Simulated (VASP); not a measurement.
Band gaps of Ca2H3Br (space group P-3m1) from VASP (PAW), without and with spin-orbit coupling. Semilocal levels are at their own relaxed cell, hybrids and mBJ at PBE's; 0.00 means no gap at that level.

The cell of the PBEsol run:

Space group P-3m1 (No. 164); a = 3.849 Å, b = 3.849 Å, c = 6.735 Å, α = 90.00°, β = 90.00°, γ = 120.00°

```
atom  site  symmetry       x       y       z
----  ----  --------  ------  ------  ------
Ca      2d       3m.  0.6667  0.3333  0.1869
H       2d       3m.  0.3333  0.6667  0.1491
H       1a      -3m.  0.0000  0.0000  0.0000
Br      1b      -3m.  0.0000  0.0000  0.5000
```

```csv
level,gap without SOC (eV),gap with SOC (eV),shift (eV)
PBEsol,1.36,[?],[?]
```

### Question
Complete the blanks.

### Answer

- PBEsol, gap with SOC (eV): 1.36
- PBEsol, shift (eV): 0.00 (no change at this rounding)

Only levels that ran to the end are used. Left out are those held back, those with too coarse a band path, GW runs whose mesh misses a band edge, hybrids' fits of cells that aren't cubic and levels without matching references; a question may draw on a part of the rest.

The structure comes from a computed database's Ca2H3Br entry (P-3m1); how it stands against other phases isn't given here. It was relaxed first. Symmetry was kept, so distortions that lower it aren't found.
